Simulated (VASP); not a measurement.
Calculation: LDA (Ceperley-Alder, Perdew-Zunger), VASP's LDA PAW potentials (set 64) (plane waves; VASP 6.6.1).

The input files of a VASP run:

**POSCAR**
```
MnO2
1.0
  4.3332873460   0.0000000000   0.0000000000
  0.0000000000   4.3332873460   0.0000000000
  0.0000000000   0.0000000000   2.7835180459
Mn O
2 4
Cart
  4.3332873460   0.0000000000   0.0000000000
  2.1666436730   2.1666436730   1.3917590230
  1.3077096983   1.3077096983   2.7835180459
  3.4743533713   0.8589339747   1.3917590230
  0.8589339747   3.4743533713   1.3917590230
  3.0255776477   3.0255776477   0.0000000000
```

INCAR:
```
ALGO  =  Normal
EDIFF  =  1E-7
ENCUT  =  520
ICHARG  =  11
ISMEAR  =  0
ISPIN  =  2
LASPH  =  T
LCHARG  =  F
LMAXMIX  =  4
LORBIT  =  11
LREAL  =  F
LWAVE  =  F
MAGMOM  =  2.1 -2.1 -0.0 0.0 0.0 -0.0
NELM  =  100
PREC  =  Accurate
SIGMA  =  0.05
SYSTEM  =  MnO2
```

KPOINTS:
```
k-points along high-symmetry lines
8
Line-mode
Reciprocal
  0.000000   0.000000   0.000000 ! GAMMA
  0.500000   0.500000   0.000000 ! Y

  0.500000   0.500000   0.000000 ! Y
  0.500000   0.500000   0.000000 ! C_0

  0.500000  -0.500000   0.000000 ! SIGMA_0
  0.000000   0.000000   0.000000 ! GAMMA

  0.000000   0.000000   0.000000 ! GAMMA
  0.000000   0.000000   0.500000 ! Z

  0.000000   0.000000   0.500000 ! Z
  0.500000  -0.500000   0.500000 ! A_0

  0.500000   0.500000   0.500000 ! E_0
  0.500000   0.500000   0.500000 ! T

  0.500000   0.500000   0.500000 ! T
  0.500000   0.500000   0.000000 ! Y

  0.000000   0.000000   0.000000 ! GAMMA
  0.500000   0.000000   0.000000 ! S

  0.500000   0.000000   0.000000 ! S
  0.500000   0.000000   0.500000 ! R

  0.500000   0.000000   0.500000 ! R
  0.000000   0.000000   0.500000 ! Z

  0.000000   0.000000   0.500000 ! Z
  0.500000   0.500000   0.500000 ! T
```

POTCAR, in this order: Mn_pv O (LDA.64 set). Program: vasp_std. Read from the step before: CHGCAR.

Output of the run:

File OSZICAR:
```
       N       E                     dE             d eps       ncg     rms          rms(c)
DAV:   1     0.583428481144E+03    0.58343E+03   -0.29460E+04 10664   0.209E+03
DAV:   2     0.320009028206E+01   -0.58023E+03   -0.55425E+03 11604   0.573E+02
DAV:   3    -0.507792746503E+02   -0.53979E+02   -0.51009E+02 13008   0.171E+02
DAV:   4    -0.528493824983E+02   -0.20701E+01   -0.17719E+01 12000   0.306E+01
DAV:   5    -0.528982065428E+02   -0.48824E-01   -0.48765E-01 11730   0.453E+00
DAV:   6    -0.528992540314E+02   -0.10475E-02   -0.10474E-02 11338   0.690E-01
DAV:   7    -0.528992898894E+02   -0.35858E-04   -0.35857E-04 12952   0.126E-01
DAV:   8    -0.528992909572E+02   -0.10679E-05   -0.10673E-05 11522   0.217E-02
DAV:   9    -0.528992910020E+02   -0.44771E-07   -0.45259E-07  9562   0.436E-03
   1 F= -.52899291E+02 E0= -.52897183E+02  d E =-.421593E-02  mag=    -0.0000
```

OUTCAR:
```



 magnetization (x)

# of ion       s       p       d       tot
------------------------------------------
    1        0.014   0.014   2.036   2.064
    2       -0.014  -0.014  -2.036  -2.064
    3       -0.001   0.018   0.000   0.017
    4        0.001  -0.018   0.000  -0.017
    5        0.001  -0.018   0.000  -0.017
    6       -0.001   0.018   0.000   0.017
--------------------------------------------------
tot          0.000   0.000   0.000   0.000
```
(Selected blocks of OUTCAR.)

OUTCAR:
```
 val. band max:        5.8647199652   @ k =   0.2143   0.2143   0.5000

 cond. band min:       5.9180968130   @ k =   0.0000   0.0000   0.0000



 spin component 1

 k-point     1 :       0.0000    0.0000    0.0000
  band No.  band energies     occupation
      1     -43.8937      1.00000
      2     -43.8211      1.00000
      3     -43.8133      1.00000
      4     -41.6625      1.00000
      5     -41.6558      1.00000
      6     -41.6073      1.00000
      7     -14.3239      1.00000
      8     -12.1917      1.00000
      9     -11.8311      1.00000
     10     -11.7417      1.00000
     11      -2.4054      1.00000
     12      -1.5522      1.00000
     13      -1.1268      1.00000
     14      -0.0825      1.00000
     15       0.3929      1.00000
     16       1.4737      1.00000
     17       1.5260      1.00000
     18       2.2740      1.00000
     19       3.8782      1.00000
     20       4.0751      1.00000
     21       4.1674      1.00000
     22       4.4736      1.00000
     23       4.5636      1.00000
     24       4.5903      1.00000
     25       5.3853      1.00000
     26       5.4025      1.00000
     27       5.9181      0.12877
     28       7.1606      0.00000
     29       7.7380      0.00000
     30       9.2713      0.00000

 k-point     2 :       0.0714    0.0714    0.0000
  band No.  band energies     occupation
      1     -43.8937      1.00000
      2     -43.8210      1.00000
      3     -43.8133      1.00000
      4     -41.6625      1.00000
      5     -41.6558      1.00000
      6     -41.6073      1.00000
      7     -14.2798      1.00000
      8     -12.2321      1.00000
      9     -11.8445      1.00000
     10     -11.7624      1.00000
     11      -2.3347      1.00000
     12      -1.4896      1.00000
     13      -1.0509      1.00000
     14      -0.0859      1.00000
     15       0.4192      1.00000
     16       1.3217      1.00000
     17       1.5451      1.00000
...
```

The density is held fixed in this step, so its total energy and stress have no physical meaning. The printed band edges don't mark a gap, since they only sort partly filled states by occupation: band 26 is full at Γ (5.4025 eV) but mostly empty at (0.5, 0.5, 0) (5.9202 eV, occupation 0.12), so it crosses the Fermi level. In this antiferromagnetic order, LDA makes the compound a metal.

The compound is MnO2 in the rutile structure. It was relaxed first, which changed the volume by -6 %.
